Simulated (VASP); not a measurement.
Input:

```
CELL_PARAMETERS angstrom
      0.00000     3.49974     3.49974
      3.49974     0.00000     3.49974
      3.49974     3.49974     0.00000
ATOMIC_POSITIONS crystal
  Sr 0.98461 0.01405 0.00064
  Cl 0.75206 0.74343 0.74504
  Cl 0.26333 0.24252 0.25432
```

Calculation: PBE GGA, VASP's PBE PAW potentials (set 64) (plane waves; VASP). Run with 300 eV cut-off, 6×6×6 Γ-centred mesh, Gaussian smearing of 0.010 eV, potentials Sr_sv Cl.

Task: What does the run give for the energy per atom (σ→0), largest force?

Result: 
* **energy per atom (σ→0)**: -4.253 eV/atom
* **largest force**: 0.311 eV/Å

Only differences to runs with the same potentials and settings are physical.

The structure comes from a computed database's SrCl2 entry; how it stands against other phases isn't given here. The cell was not relaxed at this level, atoms are displaced from their ideal sites.
